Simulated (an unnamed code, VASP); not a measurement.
## Cross-check of Sn2SeO between VASP and the unnamed code

One calculation is typed for both programs; each brings its own data sets. How far apart do they land? The cell is generated by rule, not measured, and may not be a known phase. The cell is taken from a series of runs on this material, whose earlier steps may have relaxed, scaled, displaced or heated it; both programs get it as it stands.

Calculated with the unnamed code; plane waves, with VASP 6.6.1 beside it; PBEsol.

The structure was built from a prototype and need not be the compound's stable phase.

**1. The starting structure**

Symmetry: C2, No. 5, monoclinic system. The conventional cell has a = 6.275 Å, b = 6.275 Å, c = 4.571 Å, α = 90.00°, β = 90.00°, γ = 90.00°. Sn has 1 O at 2.23 Å and 2 Se at 2.58 to 2.62 Å nearest. Nearest to Se lie 4 Sn at 2.58 to 2.62 Å. Nearest to O lie 2 Sn at 2.23 Å. Farther neighbours and most contacts between anions are not listed.

**2. VASP: single point, PBEsol, pair 1**

A single point takes one fixed geometry, so differences don't come from the geometry; what else differs is listed under the comparison.

Lines of VASP's logs that name or quote its potential files are left out.

Contents of INCAR:

```
SYSTEM = Sn2SeO
PREC = Accurate
ENCUT = 600
EDIFF = 1E-06
NELM = 120
ISMEAR = 1
SIGMA = 0.2
LREAL = .FALSE.
ALGO = Normal
GGA = PS
NBANDS = 26
LORBIT = 11
LWAVE = .FALSE.
LCHARG = .FALSE.
ISIF = 2
LASPH = .TRUE.
GGA_COMPAT = .FALSE.
KPAR = 2
```

Contents of POSCAR:

```
Sn2SeO
1.0
    4.4371263411      0.0000000000      0.0000000000
    0.0000000000      4.4371263411      0.0000000000
    0.0000000000      0.0000000000      4.5707359328
Sn Se O
2 1 1
Direct
    0.4891470740      0.9684737694      0.2931417127
    0.0315262306      0.5108529260      0.7068582873
    0.9834521858      0.0165478142      0.0000000000
    0.4282873583      0.5717126417      0.0000000000
```

Contents of KPOINTS:

```
Automatic mesh
0
Gamma
12 12 12
0 0 0
```

PAW data sets: Sn_d, Se and O (PBE family, release 64).

Run with:

```bash
mpirun -np 2 vasp_std
```

Numbers of over 12 decimals in the logs are rounded to 6 here.

Log:

```text
[banner, memory and clock lines left out]
running    2 mpi-ranks, on    1 nodes
 distrk:  each k-point on    1 cores,    2 groups
 distr:  one band on    1 cores,    1 groups

 POSCAR found type information on POSCAR SnSeO
 POSCAR found :  3 types and       4 ions
|                                                                             |
|               ----> ADVICE to this user running VASP <----                  |
|                                                                             |
|     You enforced a specific xc type in the INCAR file but a different       |
|     [... a line on the potential file left out ...]
|     I HOPE YOU KNOW WHAT YOU ARE DOING!                                     |
|                                                                             |

 LDA part: xc-table for (Slater+PW92), standard interpolation
 POSCAR, INCAR and KPOINTS ok, starting setup
 FFT: planning ... GRIDC
 FFT: planning ... GRID_SOFT
 FFT: planning ... GRID
 WAVECAR not read
 entering main loop
       N       E                     dE             d eps       ncg     rms          rms(c)
DAV:   1     0.398234971399E+03    0.39823E+03   -0.21845E+04 25028   0.233E+03
DAV:   2     0.394287223306E+02   -0.35881E+03   -0.35075E+03 25156   0.545E+02
DAV:   3    -0.187919766197E+02   -0.58221E+02   -0.57081E+02 30470   0.183E+02
DAV:   4    -0.216523644858E+02   -0.28604E+01   -0.28471E+01 28314   0.427E+01
DAV:   5    -0.217188963509E+02   -0.66532E-01   -0.66466E-01 29818   0.711E+00    0.971E+00
DAV:   6    -0.195040666139E+02    0.22148E+01   -0.14416E+01 39454   0.405E+01    0.643E+00
DAV:   7    -0.192256206099E+02    0.27845E+00   -0.41914E+00 26766   0.983E+00    0.289E+00
DAV:   8    -0.191910763881E+02    0.34544E-01   -0.55048E-01 25544   0.461E+00    0.929E-01
DAV:   9    -0.191843266040E+02    0.67498E-02   -0.69058E-02 38238   0.166E+00    0.340E-01
DAV:  10    -0.191846635203E+02   -0.33692E-03   -0.14360E-02 28480   0.857E-01    0.114E-01
DAV:  11    -0.191847560796E+02   -0.92559E-04   -0.11461E-03 32010   0.225E-01    0.531E-02
DAV:  12    -0.191847583330E+02   -0.22534E-05   -0.30913E-04 35084   0.123E-01    0.104E-02
DAV:  13    -0.191847567818E+02    0.15512E-05   -0.28199E-05 28214   0.350E-02    0.586E-03
DAV:  14    -0.191847566906E+02    0.91210E-07   -0.11669E-05 29236   0.247E-02    0.472E-03
DAV:  15    -0.191847564131E+02    0.27749E-06   -0.30109E-06 16512   0.113E-02
   1 F= -.19184756E+02 E0= -.19185771E+02  d E =0.304317E-02
```

From OUTCAR (step 2):

```text
ion  position               nearest neighbor table
   1  0.489  0.968  0.293-   4 2.23   3 2.58   3 2.62   2 3.44   2 3.67   2 3.67
   2  0.032  0.511  0.707-   4 2.23   3 2.58   3 2.62   1 3.44   1 3.67   1 3.67
   3  0.983  0.017  0.000-   1 2.58   2 2.58   1 2.62   2 2.62
   4  0.428  0.572  0.000-   1 2.23   2 2.23

  LATTYP: Found a simple tetragonal cell.
 ALAT       =     4.4371263411
 C/A-ratio  =     1.0301117393

 Subroutine GETGRP returns: Found  2 space group operations
 (whereof  2 operations were pure point group operations)

The static configuration has the point symmetry C_2 .

 Found    476 irreducible k-points:

   k-points           NKPTS =    476   k-points in BZ     NKDIM =    476   number of bands    NBANDS=     26

   dimension x,y,z NGX =    36 NGY =   36 NGZ =   40
   dimension x,y,z NGXF=    72 NGYF=   72 NGZF=   80

   ENCUT  =  600.0 eV  44.10 Ry    6.64 a.u.   8.86  8.86  9.13*2*pi/ulx,y,z

   NELECT =      40.0000    total number of electrons

 k-points in reciprocal lattice and weights: Automatic mesh
   0.00000000  0.00000000  0.00000000       0.001
   0.08333333  0.00000000  0.00000000       0.002
   0.16666667  0.00000000  0.00000000       0.002
   0.25000000  0.00000000  0.00000000       0.002
   0.33333333  0.00000000  0.00000000       0.002
   0.41666667  0.00000000  0.00000000       0.002
   0.50000000  0.00000000  0.00000000       0.001
   0.08333333  0.08333333  0.00000000       0.001
  -0.08333333  0.08333333  0.00000000       0.001
[...]
0.50000000  0.41666667  0.50000000       0.002
   0.50000000  0.50000000  0.50000000       0.001

 average (electrostatic) potential at core
       1-101.0497       2-101.0497       3 -52.8112       4 -68.7717

 E-fermi :   5.4304

 k-point     1 :       0.0000    0.0000    0.0000
  band No.  band energies     occupation
    ...
     16       0.9877      2.00000
     17       3.1687      2.00000
     18       3.8532      2.00000
     19       4.3136      2.00000
     20       4.8370      2.00022
     21       7.2230     -0.00000
     22       8.7037     -0.00000
     23       9.0270     -0.00000
     24       9.8815      0.00000
     25      10.1272      0.00000
    ...

 k-point     2 :       0.0833    0.0000    0.0000
  band No.  band energies     occupation
    ...
     16       1.1228      2.00000
     17       3.0988      2.00000
     18       3.8719      2.00000
     19       4.2237      2.00000
     20       4.8504      2.00032
     21       7.3749     -0.00000
     22       8.3454     -0.00000
     23       9.1379     -0.00000
     24       9.8411      0.00000
     25      10.2383      0.00000
    ...

 k-point     3 :       0.1667    0.0000    0.0000
  band No.  band energies     occupation
    ...
     16       1.3882      2.00000
     17       2.9265      2.00000
     18       3.8333      2.00000
     19       4.0485      2.00000
     20       4.9104      2.00146
     21       7.3946     -0.00000
     22       8.1599     -0.00000
     23       9.1948     -0.00000
     24       9.8453      0.00000
     25      10.3325      0.00000
    ...

  Total        2.0575500      2.0575500      0.3699510     -1.1486641     -1.6821569     -1.6821584
  in kB       36.6328957     36.6328957      6.5866566    -20.4509697    -29.9493467    -29.9493743
  external PRESSURE =      26.6174826 kB  Pullay stress =       0.0000000 kB

  energy-cutoff  :      600.00
  volume of cell :       89.99
      direct lattice vectors                 reciprocal lattice vectors
     4.437126341  0.000000000  0.000000000     0.225371090  0.000000000  0.000000000
     0.000000000  4.437126341  0.000000000     0.000000000  0.225371090  0.000000000
     0.000000000  0.000000000  4.570735933     0.000000000  0.000000000  0.218783149

 POSITION                                       TOTAL-FORCE (eV/Angst)
 -----------------------------------------------------------------------------------
      2.17041      4.29724      1.33987        -0.430206     -0.805155      0.082755
      0.13989      2.26672      3.23086         0.805155      0.430206     -0.082755
      4.36370      0.07342      0.00000        -0.560774      0.560774      0.000000
      1.90037      2.53676      0.00000         0.185825     -0.185825      0.000000
 -----------------------------------------------------------------------------------
    total drift:                                0.000808     -0.000808     -0.000000

  FREE ENERGIE OF THE ION-ELECTRON SYSTEM (eV)
  ---------------------------------------------------
  free  energy   TOTEN  =       -19.1847564131 eV

  energy  without entropy=      -19.1877995831  energy(sigma->0) =      -19.18577080

 total charge
# of ion       s       p       d       tot
------------------------------------------
    1        1.288   0.836  10.030  12.153
    2        1.288   0.836  10.030  12.153
    3        1.481   2.416   0.046   3.943
    4        1.569   3.302   0.000   4.872
--------------------------------------------------
tot          5.627   7.390  20.105  33.122

[... 3 further parts left out ...]
```

The gap is under twice the smearing width, so the edge states are partly filled and the run can't tell a small gap from a semimetal. Methfessel-Paxton smearing is not meant for a cell with a gap.

**3. The unnamed code: single point, PBEsol, pair 1**

Unnamed-code runs on norm-conserving files, of PseudoDojo where its log says so.

The same cell, functional, mesh and smearing now go to the unnamed code, which takes its cutoff from its data sets.

Contents of input.yaml:

```yaml
crystal:
  lattice:
    - [4.4371263411, 0.0, 0.0]
    - [0.0, 4.4371263411, 0.0]
    - [0.0, 0.0, 4.5707359328]
  atoms:
    - { symbol: Sn, position: [0.489147074, -0.0315262306, 0.2931417127] }
    - { symbol: Sn, position: [0.0315262306, 0.510852926, 0.7068582873] }
    - { symbol: Se, position: [-0.0165478142, 0.0165478142, 0.0] }
    - { symbol: O, position: [0.4282873583, 0.5717126417, 0.0] }
kpoints:
  mp_grid: { grid: [12, 12, 12] }
hamiltonian:
  xc: pbesol
  pseudopotentials: { kind: nc, accuracy: standard }
scf:
  occupations: { method: methfessel_paxton, width: 0.2 }
output:
  forces: true
  stress: true
  eigenvalues: true
```

Run with:

```bash
dft run input.yaml --threads 8 --pin off --max-ram 14336MiB --backend cpu --events-out ev --progress --plain --runs-dir out
```

Log:

```text
Engine: dft, aarch64-unknown-linux-gnu
Pseudopotentials: kind: nc
Pseudopotential: Sn, nc, valence charge 14, recommended cutoff 979.609905 eV (normal), Sn.nc.paw (PseudoDojo's, or run here from an input of PseudoDojo's; its table is named by hamiltonian.pseudopotentials.accuracy)
Pseudopotential: Se, nc, valence charge 16, recommended cutoff 1170.089609 eV (normal), Se.nc.paw (PseudoDojo's, or run here from an input of PseudoDojo's; its table is named by hamiltonian.pseudopotentials.accuracy)
Pseudopotential: O, nc, valence charge 6, recommended cutoff 1142.878222 eV (normal), O.nc.paw (PseudoDojo's, or run here from an input of PseudoDojo's; its table is named by hamiltonian.pseudopotentials.accuracy)
Functional definition: PBEsol
  exchange = pbesol_x
  correlation = pbesol_c
Crystal: 4 atoms, lattice volume = 89.989 Å³
Basis set: ecut = 1170.089609 eV, 8201 PW (Γ), exchange–correlation on 100×100×108 points (8 copies of the dense FFT grid, shifted against one another)
Bands: 30, of which v1, the nominal top of the filled ones, is band 25 counted from 1 (24 counted from 0)
Symmetry: 2 space group operations
Space group: C2 (ITA 5), of the structure as read, at distance tolerance 4.5e-5 Å
k-points: 476 of 1728 (time reversal used)
Non-local potential: Sn, projectors of the file, l = 0: 2, l = 1: 2, l = 2: 2, l = 3: 2
Non-local potential: Se, projectors of the file, l = 0: 2, l = 1: 2, l = 2: 2
Non-local potential: O, projectors of the file, l = 0: 2, l = 1: 2, l = 2: 1
Initial density: superposition of atomic densities (chi_scale 0.1, normalization cell, long waves kept (reshape's long-wave potential 0.01 eV rms))
Initial wavefunctions: pseudopotential atomic-orbital guess
Functional: x = pbesol(κ = 0.804, μ = 0.123457), c = pbesol(β = 0.046)
SCF iter   1: F=—  HF=-8025.060726 eV  |F-HF|=—  |Δ(HF+E_count)|=         —  Δρ=5.58e-2  dr2=2.90e0  ethr=3.10e-3  ⟨swp⟩=6.2  Hψ=59603  notcnv=0
preconditioner: auto → Kerker (q_TF=auto, 2.474 Å⁻¹)  [metal: Δε(μ)=0.083 eV  Ē_g=17.387 eV  σ=0.200 eV  W_gap=0.34  n_scr=26 (ndim 8)  ℏωp=24.8 eV  f_vac=0.000  D(μ)=0.26/eV (n_scr^D=0)]
SCF iter   2: F=—  HF=-8024.529230 eV  |F-HF|=—  |Δ(HF+E_count)|=   5.31e-1  S|Δr|=    0.00e0  Δρ=2.48e-2  dr2=5.90e-1  ethr=3.10e-3  ⟨swp⟩=2.4  Hψ=25155  notcnv=0  defer=360
SCF iter   3: F=—  HF=-8024.409137 eV  |F-HF|=—  |Δ(HF+E_count)|=   1.20e-1  S|Δr|=    0.00e0  Δρ=1.27e-2  dr2=1.65e-1  ethr=1.18e-3  ⟨swp⟩=2.3  Hψ=19592  notcnv=0  defer=360
SCF iter   4: F=—  HF=-8024.374465 eV  |F-HF|=—  |Δ(HF+E_count)|=   3.47e-2  S|Δr|=    0.00e0  Δρ=3.91e-3  dr2=1.65e-2  ethr=3.30e-4  ⟨swp⟩=2.3  Hψ=27068  notcnv=0  defer=360
SCF iter   5: F=—  HF=-8024.372160 eV  |F-HF|=—  |Δ(HF+E_count)|=   2.30e-3  S|Δr|=    0.00e0  Δρ=1.08e-3  dr2=1.79e-3  ethr=3.29e-5  ⟨swp⟩=2.4  Hψ=19441  notcnv=0  defer=360
SCF iter   6: F=—  HF=-8024.372126 eV  |F-HF|=—  |Δ(HF+E_count)|=   3.40e-5  S|Δr|=    0.00e0  Δρ=4.01e-4  dr2=2.72e-4  ethr=3.58e-6  ⟨swp⟩=2.4  Hψ=19974  notcnv=0  defer=360
SCF iter   7: F=—  HF=-8024.372157 eV  |F-HF|=—  |Δ(HF+E_count)|=   3.09e-5  S|Δr|=    0.00e0  Δρ=1.26e-4  dr2=2.62e-5  ethr=5.45e-7  ⟨swp⟩=2.0  Hψ=17921  notcnv=0  defer=360
SCF iter   8: F=—  HF=-8024.371999 eV  |F-HF|=—  |Δ(HF+E_count)|=   1.58e-4  S|Δr|=    0.00e0  Δρ=3.70e-5  dr2=1.52e-6  ethr=5.25e-8  ⟨swp⟩=2.0  Hψ=18027  notcnv=0  defer=360
SCF iter   9: F=—  HF=-8024.371999 eV  |F-HF|=—  |Δ(HF+E_count)|=   4.88e-7  S|Δr|=    0.00e0  Δρ=1.36e-5  dr2=1.55e-7  ethr=3.04e-9  ⟨swp⟩=2.0  Hψ=23322  notcnv=0  defer=360
SCF iter  10: F=-8024.371999 eV  HF=-8024.371999 eV  |F-HF|=3.94e-9  |Δ(HF+E_count)|=   5.61e-9  S|Δr|=    0.00e0  Δρ=4.70e-6  dr2=1.83e-8  ethr=2.00e-10  ⟨swp⟩=10.3  Hψ=64542  notcnv=0
SCF 1 converged in 10 iterations: F = -8024.371999 eV  dr2 = 1.83e-8
SCF converged after 10 iterations
Stability not checked: this state was not tested for a lower state beside it, because cold or Methfessel-Paxton smearing, or corrected tetrahedra, fill the levels in a way that the test cannot read (fill_not_monotonic; see scf.lower_state_search)
Free energy (F): -8024.371999 eV
Harris-Foulkes:  -8024.371999 eV  (|F-HF|=3.94e-9)
Internal energy: -8024.375209 eV  (E = F + TS)
E sigma→0 (E₀):  -8024.372802 eV
Entropy (-TS):   0.003210 eV (0.802 meV/atom)
Fermi energy:    8.956646 eV
Step filling:    the computed levels leave a gap of 0.1179 eV = 0.6 smearing widths at the electron count; against every level under it full and every level over it empty, smearing changes F+E_penalty+E_count by +0.627 meV and its σ→0 estimate by -0.176 meV
--- Per-component energies (eV) ---
  E_band       = -568.583702
  E_kinetic    = 4984.465425
  E_local      = -5058.787753  (includes V_loc(G=0)·N_el)
  E_nonlocal   = -3623.648455
  E_hartree    = 2199.116090
  E_xc         = -1953.196588
  E_vxc        = -1268.844177  (∫ρ·V_xc dr)
  E_ewald      = -4572.323928
  E_smearing   = 0.003210  (= −TS)
  E_closure    = -0.000000  (closes the sum)
  Σ components = -8024.371999   (vs F -8024.371999, Δ=0.00e0)
--- Forces (eV/Å), atoms counted from 1 ---
  atom   1  Sn    -0.43299981    -0.81132235     0.05024419
  atom   2  Sn     0.81132235     0.43299981    -0.05024419
  atom   3  Se    -0.56114567     0.56114567     0.00000000
  atom   4  O      0.18289343    -0.18289343     0.00000000
  max |Σ_I F_I| component: 7.03e-5 eV/Å
--- Stress (GPa, compression-positive) ---
        3.613572      -2.048175      -3.014155
       -2.048175       3.613572      -3.014155
       -3.014155      -3.014155       0.540253
  P = ⅓ Tr σ = 2.5891 GPa (25.891 kbar)
--- Band table (eV; the first three rows and the last of 476) ---
  k-point 0: bands = [... 21 lower, 6.7095, 7.3987, 7.8579, 8.3749, 10.7769, 12.2330, 12.5547, 13.4209, ... 1 higher]
  k-point 1: bands = [... 21 lower, 6.6825, 7.4212, 7.8584, 8.3876, 10.7123, 11.9022, 12.3803, 13.1591, ... 1 higher]
  k-point 2: bands = [... 21 lower, 6.6062, 7.4733, 7.8614, 8.4384, 10.4984, 11.3343, 11.9506, 12.7178, ... 1 higher]
  k-point 475: bands = [... 21 lower, 5.8102, 6.1651, 8.3461, 8.5078, 11.0131, 12.3869, 14.0391, 14.9170, ... 1 higher]
```

It took 51 s on 8 threads of Arm Neoverse V2, shared host; peak memory 3.2 GiB.

The run ends at a pressure of 2.59 GPa, with forces up to 0.92 eV/Å.

**4. Differences**

Known differences besides the potentials themselves: the data sets hold 50 valence electrons in the unnamed code (on norm-conserving files, of PseudoDojo where its log says so) and 40 in VASP; the cutoff is 1170.09 eV in the unnamed code and 600 eV in VASP. Total energies have different zeros and are not compared.

Both answers:

```tsv
quantity	unnamed code	VASP	difference
pressure (GPa)	2.59	2.66	-0.07
```

Forces (eV/Å; atoms numbered as in POSCAR):

```tsv
atom	unnamed code x, y, z	VASP x, y, z
Sn1	-0.433, -0.811, 0.050	-0.430, -0.805, 0.083
Sn2	0.811, 0.433, -0.050	0.805, 0.430, -0.083
Se3	-0.561, 0.561, 0.000	-0.561, 0.561, 0.000
O4	0.183, -0.183, 0.000	0.186, -0.186, 0.000
```

The forces differ by 14 meV/Å r.m.s., which is 3.1 % of the r.m.s. force of 0.445 eV/Å (both taken over all components). Our record labels this cell a metal in the unnamed code alone; each run is judged by its own test, so with a small gap or wide smearing the label says little about the levels.

**5. Other set-ups**

Further runs change the set-up of one program: the unnamed code's method, potentials or start, or VASP's data sets, cutoff or form of LDA. The table gives the unnamed code less VASP for each quantity, since a change that brings one quantity closer may part another.

```tsv
run	r.m.s. force difference (meV/Å)	pressure (GPa)
as above	14	-0.073
VASP with the data sets Sn_sv_GW, Se and O	7.4	0.45
```

**6. The unnamed code: single point, PBEsol, pair 2**

A single point takes one fixed geometry, so differences don't come from the geometry; what else differs is listed under the comparison.

The cell is taken from a series of runs on this material, whose earlier steps may have relaxed, scaled, displaced or heated it; both programs get it as it stands.

input.yaml, the sections that differ from step 3:

```yaml
crystal:
  lattice:
    - [4.4371263411, 0.0, 0.0]
    - [0.0, 4.4371263411, 0.0]
    - [0.0, 0.0, 4.5707359328]
  atoms:
    - { symbol: Sn, position: [0.485529432, -0.0420349742, 0.2931417127] }
    - { symbol: Sn, position: [0.0420349742, 0.514470568, 0.7068582873] }
    - { symbol: Se, position: [-0.0220637522, 0.0220637522, 0.0] }
    - { symbol: O, position: [0.4043831444, 0.5956168556, 0.0] }
# kpoints, hamiltonian, scf, output: as in step 3
```

Log:

```text
[...]
Crystal: 4 atoms, lattice volume = 89.989 Å³
Basis set: ecut = 1170.089609 eV, 8201 PW (Γ), exchange–correlation on 100×100×108 points (8 copies of the dense FFT grid, shifted against one another)
Bands: 30, of which v1, the nominal top of the filled ones, is band 25 counted from 1 (24 counted from 0)
Symmetry: 2 space group operations
[...]
k-point 0: bands = [... 21 lower, 6.4080, 7.1038, 7.9889, 8.5320, 10.8508, 12.1442, 12.5183, 13.3402, ... 1 higher]
  k-point 1: bands = [... 21 lower, 6.3791, 7.1253, 7.9904, 8.5403, 10.7904, 11.8064, 12.4698, 13.2348, ... 1 higher]
  k-point 2: bands = [... 21 lower, 6.2984, 7.1791, 7.9968, 8.5731, 10.5971, 11.2533, 12.1568, 12.8781, ... 1 higher]
  k-point 475: bands = [... 21 lower, 5.7485, 6.2052, 8.2716, 8.5421, 10.8165, 12.4693, 14.0738, 14.8736, ... 1 higher]
[key lines of the parts left out:]
SCF converged after 10 iterations
Free energy (F): -8024.394004 eV
Fermi energy:    8.886716 eV
P = ⅓ Tr σ = 4.7692 GPa (47.692 kbar)
```

Wall time 51 s (8 threads of Arm Neoverse V2, shared host); peak memory 3.2 GiB.

The run ends at a pressure of 4.77 GPa, with forces up to 1.2 eV/Å.

[end of part 1 of 2]

[Lines on the potential files, build, host, timing and source positions are cut from VASP's logs without a mark.]

[Logs are printed without paths, hosts, clocks, repeated set-up lines and the standing remarks that a program may print on its own settings, such as how far it seeks lower states.]

[Hosts, paths, dates, database ids (printed as entryN), source tags and the programs' standing remarks are cut or masked in the printed files.]

[VASP runs that did not converge can be left out without a line of their own.]
